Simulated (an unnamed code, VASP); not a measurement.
# Zr23Si7O60 (undercooled, nearly rigid 77ZrO2-23SiO2 (mol %) at 1800 K) in two plane-wave programs, part 2 of 2

Aim: how closely do two programs agree when they are given the same cell, functional and k mesh? Of the first pair: The structure shown is the start of the unnamed-code relaxation below; VASP solves that cell, so the two are compared at the walk's first step.

VASP 6.6.1 and the unnamed code.

So far. Step 3 (VASP: single point, PBE, start cell, pair 1): The run ends at a pressure of -1.57 GPa, with forces up to 10 eV/Å.

### 6. VASP: single point, PBE, relaxed cell, pair 2

Level of this step: PBE; plane waves and PAW (Zr_sv, Si, O) (VASP).

The same cell, functional and mesh now go to VASP, with its own data sets.

Contents of INCAR:

```
SYSTEM = Zr23Si7O60
PREC = Accurate
ENCUT = 600
EDIFF = 1E-06
NELM = 120
ISMEAR = 0
SIGMA = 0.01
LREAL = Auto
ALGO = Normal
GGA = PE
NBANDS = 400
LASPH = .TRUE.
LORBIT = 11
LWAVE = .FALSE.
LCHARG = .FALSE.
ISIF = 2
GGA_COMPAT = .FALSE.
EFERMI = MIDGAP
NCORE = 2
```

Contents of POSCAR:

```
Zr23Si7O60
1.0
   10.6963400000      0.1240530000      0.3515900000
    0.1240530000     10.8884960000     -0.0102350000
    0.3515900000     -0.0102350000     10.3949330000
Zr Si O
23 7 60
Direct
    0.1796500000      0.8299600000      0.3213900000
    0.0005800000      0.3327700000      0.4172100000
    0.2956500000      0.6667700000      0.6319000000
    0.4731800000      0.8154400000      0.4124600000
    0.1413000000      0.1133100000      0.1953900000
    0.7035400000      0.7236300000      0.6391300000
    0.4653800000      0.7367100000      0.8497200000
    0.0158800000      0.4770100000      0.7254700000
    0.9852900000      0.8088600000      0.7174400000
    0.9595600000      0.8812900000      0.0601600000
    0.6849300000      0.9530300000      0.8774900000
    0.3963100000      0.5643300000      0.1751100000
    0.4437200000      0.0036600000      0.1172400000
    0.4352100000      0.1189900000      0.6004300000
    0.8060900000      0.1895400000      0.6605000000
    0.2317900000      0.0028400000      0.8372900000
    0.8539400000      0.7119200000      0.3703700000
    0.5211000000      0.2403100000      0.8478600000
    0.0856500000      0.5741700000      0.1562100000
    0.6302900000      0.7494400000      0.1272800000
    0.0185800000      0.2685400000      0.9467900000
    0.8156400000      0.4649700000      0.1368700000
    0.7159800000      0.9871000000      0.3790200000
    0.4250600000      0.3869900000      0.5517200000
    0.2887000000      0.4616500000      0.8985100000
    0.1139000000      0.0622000000      0.5408300000
    0.7091400000      0.5031100000      0.8349600000
    0.7075800000      0.4365800000      0.4474300000
    0.3324300000      0.2758800000      0.3094100000
    0.8575500000      0.1647600000      0.1711900000
    0.8053400000      0.8145200000      0.7823000000
    0.0170000000      0.1814500000      0.5508100000
    0.0571200000      0.4469500000      0.5459100000
    0.8377100000      0.2814100000      0.0744200000
    0.6091800000      0.1646000000      0.6744300000
    0.9327600000      0.3162200000      0.7762900000
    0.3525900000      0.8849700000      0.2547800000
    0.5220300000      0.8655300000      0.9903800000
    0.4797800000      0.7128500000      0.5901000000
    0.9619200000      0.4713400000      0.2820700000
    0.4110100000      0.3050500000      0.6815500000
    0.3530600000      0.1472100000      0.2286700000
    0.6746700000      0.8077900000      0.4576700000
    0.3965700000      0.2656700000      0.4516500000
    0.0509400000      0.8909400000      0.8841000000
    0.0115400000      0.7062700000      0.0643500000
    0.3101300000      0.8172800000      0.7830800000
    0.8537100000      0.8815000000      0.2848100000
    0.1018100000      0.6565900000      0.7050800000
    0.5855800000      0.8558200000      0.7481200000
    0.4949300000      0.6453600000      0.0284400000
    0.1618200000      0.4096500000      0.8369900000
    0.7169100000      0.5241600000      0.9892700000
    0.9521700000      0.0817900000      0.0695000000
    0.2502600000      0.5229100000      0.0423300000
    0.8038500000      0.0798800000      0.8123300000
    0.5648100000      0.1049300000      0.9803100000
    0.5850000000      0.9009600000      0.2363100000
    0.3284200000      0.5012400000      0.5419700000
    0.7459000000      0.5765100000      0.4838700000
    0.3979400000      0.3608600000      0.9308200000
    0.8359400000      0.5515900000      0.7513600000
    0.0373600000      0.7034000000      0.3252700000
    0.1459100000      0.2505200000      0.0779300000
    0.3955000000      0.3935600000      0.2421500000
    0.1030900000      0.9249000000      0.1737600000
    0.1798900000      0.2809600000      0.3360400000
    0.2470100000      0.6558700000      0.2380000000
    0.7937900000      0.0626800000      0.5227000000
    0.5106600000      0.6706500000      0.2806500000
    0.2795300000      0.7861800000      0.4814800000
    0.1453500000      0.0201600000      0.3897200000
    0.3467500000      0.5758200000      0.8088400000
    0.8105900000      0.3378700000      0.5072300000
    0.7291700000      0.1140700000      0.2355300000
    0.7665200000      0.8664700000      0.0285300000
    0.9603000000      0.1906200000      0.2798900000
    0.7713500000      0.6494100000      0.2032000000
    0.6682600000      0.3614300000      0.8084600000
    0.7072600000      0.4103100000      0.2938100000
    0.0540700000      0.9436900000      0.6157400000
    0.8875300000      0.7485200000      0.5597400000
    0.5694300000      0.4188500000      0.5185600000
    0.5138500000      0.9968900000      0.4686400000
    0.2853900000      0.0157100000      0.0236500000
    0.9863400000      0.4627100000      0.0291600000
    0.2482500000      0.0736800000      0.6095800000
    0.6095600000      0.6078600000      0.7796700000
    0.4024800000      0.0864100000      0.7907800000
    0.1128400000      0.1369500000      0.8458600000
```

Contents of KPOINTS:

```
Automatic mesh
0
Gamma
1 1 1
0 0 0
```

The projector-augmented-wave data sets are Zr_sv, Si and O (PBE family, release 64).

Run with:

```bash
$ mpirun -np 8 vasp_gam
```

The log of the run:

```text
[... set-up lines as in an earlier step ...]
 entering main loop
       N       E                     dE             d eps       ncg     rms          rms(c)
DAV:   1     0.933697438450E+04    0.93370E+04   -0.44503E+05   800   0.194E+03
DAV:   2     0.381664521324E+02   -0.92988E+04   -0.89417E+04   944   0.530E+02
DAV:   3    -0.916644739750E+03   -0.95481E+03   -0.94968E+03   976   0.168E+02
DAV:   4    -0.974376401490E+03   -0.57732E+02   -0.57657E+02  1376   0.352E+01
[...]
DAV:  16    -0.815123478264E+03   -0.77053E-05   -0.32445E-05  1080   0.101E-02    0.132E-02
DAV:  17    -0.815123483091E+03   -0.48263E-05   -0.14706E-05   856   0.871E-03    0.686E-03
DAV:  18    -0.815123483922E+03   -0.83112E-06   -0.54279E-06   808   0.529E-03
   1 F= -.81512348E+03 E0= -.81512348E+03  d E =0.000000E+00
```

Hardware: 8 MPI ranks of Intel Xeon Platinum 8259CL at 2.50GHz (Skylake/Cascade Lake), shared host.

OUTCAR, selected parts (step 6):

```text
  FREE ENERGIE OF THE ION-ELECTRON SYSTEM (eV)
  ---------------------------------------------------
  free  energy   TOTEN  =      -815.1234839219 eV

  energy  without entropy=     -815.1234839219  energy(sigma->0) =     -815.12348392
```

The run ends at a pressure of 0.10 GPa, with forces up to 0.090 eV/Å.

### 7. Side by side

What differs besides the data sets and the points named for the pairs above, as far as they apply: the unnamed code takes its cutoff from its data sets, VASP runs at 600 eV. Total energies have different zeros and are not compared.

The two programs side by side:

```tsv
quantity	unnamed code	VASP	difference
pressure (GPa)	0.01	0.10	-0.09
gap on the k mesh (eV)	3.627	3.619	+0.008
```

Forces on 7 of the 90 atoms, those with the largest forces and the largest differences (eV/Å; atoms numbered as in POSCAR):

```tsv
atom	unnamed code x, y, z	VASP x, y, z
Zr5	0.002, 0.012, -0.016	0.023, -0.051, 0.038
Zr8	-0.007, -0.012, 0.012	0.007, 0.029, 0.074
Zr12	0.007, -0.012, -0.010	0.045, -0.064, -0.025
Zr15	0.009, 0.008, 0.000	0.038, 0.082, -0.001
Zr16	-0.006, 0.011, 0.007	0.019, -0.071, -0.013
Zr19	0.000, 0.002, -0.004	0.051, -0.052, 0.034
Zr23	-0.002, 0.003, -0.014	-0.065, -0.005, -0.032
```

The forces differ by 22 meV/Å r.m.s., where the r.m.s. force is 0.006 eV/Å in the unnamed code and 0.023 eV/Å in VASP: the atoms lie near their places of rest in the unnamed code, so a percentage would say little (all taken over all components). A gap on the mesh is an upper bound, since the band edges may lie between its points.

### 8. Outcome

```yaml
r_m_s_force_difference_single_point_pbe_start_cell_pair_1: 1.6 % of the r.m.s. force
r_m_s_force_difference_single_point_pbe_relaxed_cell_pair_2: 22 meV/Å
```

What this shows: The r.m.s. force difference is 22 meV/Å (single point, PBE, relaxed cell, pair 2), beyond the 12 meV/Å picked in this series as the mark of a large difference. What causes the difference of the single point, PBE, relaxed cell, pair 2 pair stays open here. How closely two codes agree says nothing of how well the functional describes the real material.

[Lines on the potential files, build, host, timing and source positions are cut from VASP's logs without a mark.]

[Logs are printed without paths, hosts, clocks, repeated set-up lines and the standing remarks that a program may print on its own settings, such as how far it seeks lower states.]

[Hosts, paths, dates, database ids (printed as entryN), source tags and the programs' standing remarks are cut or masked in the printed files.]

[VASP runs that did not converge can be left out without a line of their own.]
